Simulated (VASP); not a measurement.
# Ga2SnSe (Cm) in VASP: single point with r2SCAN

Aim: the single point of Ga2SnSe with r2SCAN.

All numbers are computed with VASP 6.6.1; they aren't measurements. Logs are shortened: lines on timing, memory, paths and dates and some standing lists are left out, and cuts for length are marked.

## 1. The structure

Symmetry: Cm, No. 8, monoclinic system. The conventional cell has a = 7.109 Å, b = 3.901 Å, c = 7.368 Å, α = 90.00°, β = 90.16°, γ = 90.00°. Ga (site symmetry m) has 3 Se at 2.67 to 2.72 Å and 2 Sn at 3.01 Å as nearest neighbours. Ga (site symmetry m) has 1 Se at 2.46 Å and 3 Sn at 2.77 to 2.80 Å as nearest neighbours. Sn (site symmetry m) is surrounded by 6 Ga at 2.77 to 3.11 Å. Around Se (site symmetry m) lie 4 Ga at 2.46 to 2.72 Å.

The cell was built by a generator and needn't be a form met in nature.

## 2. Single point, r2SCAN

File INCAR:

```
  ALGO = Normal
  EDIFF = 1E-6
  ENCUT = 520
  ISIF = 2
  ISMEAR = 0
  KPAR = 8
  LASPH = T
  LCHARG = F
  LMIXTAU = T
  LREAL = F
  LWAVE = F
  METAGGA = R2SCAN
  NBANDS = 31
  NELM = 150
  PREC = Accurate
  SIGMA = 0.1
```

File KPOINTS:

```
k-points
0
Gamma
  10 10 6
```

File POSCAR:

```
Ga2SnSe
1.0
    3.5547110000     -1.9504700000      0.0000000000
    3.5547110000      1.9504700000      0.0000000000
   -0.0200440000      0.0000000000      7.3683790000
Ga Sn Se
2 1 1
Direct
    0.6659020000      0.6659020000      0.7710630000
    0.3264100000      0.3264100000      0.2519460000
    0.0041790000      0.0041790000      0.0401830000
    0.3351580000      0.3351580000      0.5859200000
```

Potentials or basis: VASP PAW PBE potentials, release 64 (Ga_d, Sn_d, Se).

Started as:

```bash
$ cat potpaw_PBE.64/Ga_d/POTCAR potpaw_PBE.64/Sn_d/POTCAR potpaw_PBE.64/Se/POTCAR > POTCAR
$ mpirun -np 8 vasp_std > vasp.out
```

OUTCAR:

```text
EDIFF = 1E-6
   ENCUT = 520
   ISIF = 2
   ISMEAR = 0
   LASPH = T
   LREAL = F
   METAGGA = R2SCAN
   NELM = 150
   PREC = Accurate

 ion  position               nearest neighbor table
   1  0.666  0.666  0.771-   4 2.67   4 2.67   4 2.72   3 3.01   3 3.01   3 3.11
   2  0.326  0.326  0.252-   4 2.46   3 2.77   3 2.80   3 2.80
   3  0.004  0.004  0.040-   2 2.77   2 2.80   2 2.80   1 3.01   1 3.01   1 3.11
   4  0.335  0.335  0.586-   2 2.46   1 2.67   1 2.67   1 2.72

  LATTYP: Found a base centered monoclinic cell.
 ALAT       =     7.1094220000
 B/A-ratio  =     0.5487000209
 C/A-ratio  =     1.0364283148
 COS(beta)  =    -0.0027202626

  Lattice vectors:

 A1 = (   3.5547110000,  -1.9504700000,   0.0000000000)
 A2 = (   3.5547110000,   1.9504700000,   0.0000000000)
 A3 = (  -0.0200440000,   0.0000000000,   7.3683790000)

Analysis of symmetry for initial positions (statically):
=====================================================================
 Subroutine PRICEL returns:
 Original cell was already a primitive cell.

 Routine SETGRP: Setting up the symmetry group for a
 base centered monoclinic supercell.

 Subroutine GETGRP returns: Found  2 space group operations
 (whereof  2 operations were pure point group operations)
 out of a pool of  4 trial point group operations.

The static configuration has the point symmetry C_1h.

Analysis of symmetry for dynamics (positions and initial velocities):
=====================================================================
 Subroutine PRICEL returns:
 Original cell was already a primitive cell.

 Routine SETGRP: Setting up the symmetry group for a
 base centered monoclinic supercell.

 Subroutine GETGRP returns: Found  2 space group operations
 (whereof  2 operations were pure point group operations)
 out of a pool of  4 trial point group operations.

The dynamic configuration has the point symmetry C_1h.

 Subroutine INISYM returns: Found  2 space group operations
 (whereof  2 operations are pure point group operations),
 and found     1 'primitive' translations

----------------------------------------------------------------------------------------

                                     Primitive cell

  volume of cell :     102.1752

  direct lattice vectors                    reciprocal lattice vectors
     3.554711000 -1.950470000  0.000000000     0.140658411 -0.256348470  0.000382629
     3.554711000  1.950470000  0.000000000     0.140658411  0.256348470  0.000382629
    -0.020044000  0.000000000  7.368379000     0.000000000  0.000000000  0.135715060

  length of vectors
     4.054664415  4.054664415  7.368406263     0.292402929  0.292402929  0.135715060

  position of ions in fractional coordinates (direct lattice)
     0.665902000  0.665902000  0.771063000
     0.326410000  0.326410000  0.251946000
     0.004179000  0.004179000  0.040183000
     0.335158000  0.335158000  0.585920000

  ion indices of the primitive-cell ions
   primitive index   ion index
                 1           1
                 2           2
                 3           3
                 4           4

----------------------------------------------------------------------------------------

 KPOINTS: k-points

Automatic generation of k-mesh.
 Grid dimensions read from file:
 generate k-points for:   10   10    6

 Generating k-lattice:

  Cartesian coordinates                     Fractional coordinates (reciprocal lattice)
     0.014065841 -0.025634847  0.000038263     0.100000000  0.000000000  0.000000000
     0.014065841  0.025634847  0.000038263     0.000000000  0.100000000  0.000000000
     0.000000000  0.000000000  0.022619177     0.000000000  0.000000000  0.166666667

  Length of vectors
     0.029240293  0.029240293  0.022619177

  Shift w.r.t. Gamma in fractional coordinates (k-lattice)
     0.000000000  0.000000000  0.000000000

 Subroutine IBZKPT returns following result:
 ===========================================

 Found    172 irreducible k-points:

 Following reciprocal coordinates:
            Coordinates               Weight
  0.000000  0.000000  0.000000      1.000000
  0.100000 -0.000000  0.000000      4.000000
  0.200000 -0.000000  0.000000      4.000000
  0.300000  0.000000  0.000000      4.000000
  0.400000  0.000000  0.000000      4.000000
  0.500000  0.000000  0.000000      2.000000
[... 16 lines left out ...]
  0.300000  0.300000  0.000000      2.000000
  0.400000  0.300000  0.000000      4.000000
 [... further k-points ...]
   k-points           NKPTS =    172   k-points in BZ     NKDIM =    172   number of bands    NBANDS=     31
   number of dos      NEDOS =    301   number of ions     NIONS =      4
   total plane-waves  NPLWV =  50400
   dimension x,y,z NGX =    30 NGY =   30 NGZ =   56
   dimension x,y,z NGXF=    60 NGYF=   60 NGZF=  112
   ions per type =               2   1   1
   NGX,Y,Z   is equivalent  to a cutoff of  12.30, 12.30, 12.63 a.u.
   NGXF,Y,Z  is equivalent  to a cutoff of  24.60, 24.60, 25.27 a.u.
 SYSTEM =  unknown system
   PREC   = accura    normal or accurate (medium, high low for compatibility)
   ISTART =      0    job   : 0-new  1-cont  2-samecut
   ICHARG =      2    charge: 1-file 2-atom 10-const
   ISPIN  =      1    spin polarized calculation?
   LNONCOLLINEAR =      F non collinear calculations
   LSORBIT =      F    spin-orbit coupling
   LASPH  =      T    aspherical Exc in radial PAW
   ENCUT  =  520.0 eV  38.22 Ry    6.18 a.u.   7.54  7.54 13.70*2*pi/ulx,y,z
   NELM   =    150;   NELMIN=  2; NELMDL= -5     # of ELM steps
   EDIFF  = 0.1E-05   stopping-criterion for ELM
   LREAL  =      F    real-space projection
   EDIFFG = 0.1E-04   stopping-criterion for IOM
   NSW    =      0    number of steps for IOM
   IBRION =     -1    ionic relax: 0-MD 1-quasi-New 2-CG
   NFREE  =      0    steps in history (QN), initial steepest desc. (CG)
   ISIF   =      2    stress and relaxation
   ISYM   =      2    0-nonsym 1-usesym 2-fastsym
   POTIM  = 0.5000    time-step for ionic-motion
   TEBEG  =    0.0;   TEEND  =   0.0 temperature during run
   PSTRESS=    0.0 pullay stress
   NELECT =      46.0000    total number of electrons
   NUPDOWN=      -1.0000    fix difference up-down
   EMIN   =  10.00;   EMAX   =-10.00  energy-range for DOS
   EFERMI =   0.00;   METHOD = LEGACY
   ISMEAR =     0;   SIGMA  =   0.10  broadening in eV -4-tet -1-fermi 0-gaus
   EFERMI_NEDOS =   21; number of points for ismear=-14 and -15
   IALGO  =     38    algorithm
   IMIX   =      4    mixing-type and parameters
     AMIX     =   0.40;   BMIX     =  1.00
     AMIX_MAG =   1.60;   BMIX_MAG =  1.00
  volume/ion in A,a.u.               =      25.54       172.38
  Fermi-wavevector in a.u.,A,eV,Ry     =   1.254716  2.371070 21.419835  1.574313
  Thomas-Fermi vector in A             =   2.388508
   LORBIT       =      0    0 simple, 1 ext, 2 COOP (PROOUT), +10 PAW based schemes
   METAGGA = R2SCAN    functional components
   LHFCALC =     F    Hartree Fock is set to
   AEXX    =    0.0000 exact exchange contribution
   IVDW    =     0    specifies the selected vdW correction
   LEPSILON=     F    determine dielectric tensor
   LRPA    =     F    only Hartree local field effects (RPA)
 non-spin polarized calculation
 Gauss-broadening in eV      SIGMA  =   0.10
  energy-cutoff  :      520.00
  volume of cell :      102.18
 maximum number of plane-waves:      2778
   NGX = 15   NGY = 15   NGZ = 27

 number of electron      46.0000007 magnetization

 Free energy of the ion-electron system (eV)
  ---------------------------------------------------
  ext. energy  EPLUGINS =         0.00000000
  ---------------------------------------------------
  free energy    TOTEN  =       -62.33919762 eV

  energy without entropy =      -62.33062776  energy(sigma->0) =      -62.33491269

 E-fermi :   4.4698     XC(G=0): -10.3153

 val. band max:        4.4573672867   @ k =  -0.4000   0.5000   0.3333
 cond. band min:       4.4891731964   @ k =  -0.3000   0.1000   0.3333
 fundamental gap:      0.0318059096
 Fermi energy:         4.4697645257

 k-point     1 :       0.0000    0.0000    0.0000
  band No.  band energies     occupation
      1     -17.5096      2.00000
      2     -17.5040      2.00000
      3     -17.4407      2.00000
      4     -17.4335      2.00000
      5     -17.4158      2.00000
      6     -11.1837      2.00000
[... 23 lines left out ...]
     30       9.8667      0.00000
     31      10.4083      0.00000

 k-point     2 :       0.1000   -0.0000    0.0000
  band No.  band energies     occupation
      1     -17.5071      2.00000
      2     -17.5038      2.00000
      3     -17.4420      2.00000
      4     -17.4336      2.00000
      5     -17.4142      2.00000
      6     -11.2022      2.00000
[... 23 lines left out ...]
     30      10.2024      0.00000
     31      11.1395      0.00000

 k-point     3 :       0.2000   -0.0000    0.0000
  band No.  band energies     occupation
      1     -17.5076      2.00000
      2     -17.4966      2.00000
      3     -17.4454      2.00000
      4     -17.4338      2.00000
      5     -17.4099      2.00000
      6     -11.2353      2.00000
[... 23 lines left out ...]
     30      11.0562      0.00000
     31      11.2083      0.00000

 k-point     4 :       0.3000    0.0000    0.0000
  band No.  band energies     occupation
      1     -17.5105      2.00000
      2     -17.4865      2.00000
      3     -17.4498      2.00000
      4     -17.4334      2.00000
      5     -17.4040      2.00000
      6     -11.2663      2.00000
[... 23 lines left out ...]
     30      11.2394      0.00000
     31      12.0441      0.00000

 k-point     5 :       0.4000    0.0000    0.0000
  band No.  band energies     occupation
      1     -17.5131      2.00000
      2     -17.4788      2.00000
      3     -17.4533      2.00000
      4     -17.4325      2.00000
      5     -17.3990      2.00000
      6     -11.2878      2.00000
[... 23 lines left out ...]
     30      11.0891      0.00000
     31      11.8891      0.00000
[... 542 lines left out ...]
     30      11.1246      0.00000
     31      11.7399      0.00000

 k-point    22 :      -0.2000    0.2000    0.0000
  band No.  band energies     occupation
      1     -17.5100      2.00000
      2     -17.4828      2.00000
      3     -17.4521      2.00000
      4     -17.4328      2.00000
      5     -17.4018      2.00000
      6     -11.2757      2.00000
[... 23 lines left out ...]
     30      10.9821      0.00000
     31      11.3750      0.00000

 k-point    23 :       0.3000    0.3000    0.0000
  band No.  band energies     occupation
      1     -17.5129      2.00000
      2     -17.4895      2.00000
      3     -17.4422      2.00000
      4     -17.4394      2.00000
      5     -17.4029      2.00000
      6     -11.2693      2.00000
[... 23 lines left out ...]
     30      11.2370      0.00000
     31      12.1986      0.00000

 k-point    24 :       0.4000    0.3000    0.0000
  band No.  band energies     occupation
      1     -17.5107      2.00000
      2     -17.4882      2.00000
      3     -17.4437      2.00000
      4     -17.4398      2.00000
      5     -17.3997      2.00000
      6     -11.2815      2.00000
[... 23 lines left out ...]
     30      11.3779      0.00000
     31      12.0275      0.00000

 [... further k-points ...]

------------------------ aborting loop because EDIFF is reached ----------------------------------------

  FORCE on cell =-STRESS in cart. coord.  units (eV):
  Direction    XX          YY          ZZ          XY          YZ          ZX
  --------------------------------------------------------------------------------------
  -------------------------------------------------------------------------------------
  Total       -1.0911854     -1.0467836     -1.7775265      0.0000000      0.0000000      0.0323041
  in kB      -17.1105363    -16.4142846    -27.8728350      0.0000000      0.0000000      0.5065508
  external PRESSURE =     -20.4658853 kB  Pullay stress =       0.0000000 kB

 VOLUME and BASIS-vectors are now :
 -----------------------------------------------------------------------------
  energy-cutoff  :      520.00
  volume of cell :      102.18
      direct lattice vectors                 reciprocal lattice vectors
     3.554711000 -1.950470000  0.000000000     0.140658411 -0.256348470  0.000382629
     3.554711000  1.950470000  0.000000000     0.140658411  0.256348470  0.000382629
    -0.020044000  0.000000000  7.368379000     0.000000000  0.000000000  0.135715060

 POSITION                                       TOTAL-FORCE (eV/Angst)
 -----------------------------------------------------------------------------------
      4.71872      0.00000      5.68148         0.010888      0.000000     -0.049616
      2.31554      0.00000      1.85643         0.005018      0.000000     -0.043491
      0.02890      0.00000      0.29608         0.007128      0.000000      0.163982
      2.37104      0.00000      4.31728        -0.023035      0.000000     -0.070875
 -----------------------------------------------------------------------------------
    total drift:                                0.008004     -0.000000     -0.014040

  FREE ENERGIE OF THE ION-ELECTRON SYSTEM (eV)
  ---------------------------------------------------
  free  energy   TOTEN  =       -62.3391976184 eV

  energy  without entropy=      -62.3306277562  energy(sigma->0) =      -62.33491269
```

Wall time 3.8 min (8 MPI ranks of AMD EPYC 9R45 (Zen 5), shared host); peak memory 0.63 GiB.

What came out:

```
Free energy            : -62.3392 eV
Pressure               : -2.0 GPa
Largest force          : 0.164 eV/Å
Band gap on the k mesh : none (metal or under the smearing width)
```

Forces on the atoms (eV/Å):
```
Ga   0.011  0.000 -0.050
Ga   0.005  0.000 -0.043
Sn   0.007  0.000  0.164
Se  -0.023  0.000 -0.071
```

Stress tensor (GPa, compression positive):
```
-1.71  0.00  0.05
 0.00 -1.64  0.00
 0.05  0.00 -2.79
```

Levels at points of the mesh, in eV from the Fermi level:
```tsv
k point	band 19	band 20	band 21	band 22	band 23	band 24	band 25	band 26	band 27	band 28
(0.00, 0.00, 0.00)	-2.12	-1.93	-1.84	-0.99	1.57	2.18	2.67	3.82	4.19	4.85
(0.50, 0.00, 0.00)	-5.88	-4.55	-3.12	-2.41	-0.68	0.07	1.55	2.94	3.49	4.25
(0.50, 0.50, 0.00)	-6.05	-4.66	-2.74	-2.64	-0.25	0.67	1.84	3.46	3.86	4.22
(0.00, 0.00, 0.50)	-5.21	-2.09	-1.83	1.06	1.70	2.34	3.11	3.53	3.58	4.73
(0.50, 0.00, 0.50)	-5.73	-3.52	-3.01	-2.71	-1.05	-0.43	1.25	2.54	3.83	4.56
(0.50, 0.50, 0.50)	-5.89	-3.63	-2.65	-2.47	-1.30	0.19	1.23	3.13	4.13	5.00
```

Caveat: the PAW data sets were made with another functional, which shifts forces and pressure a little.
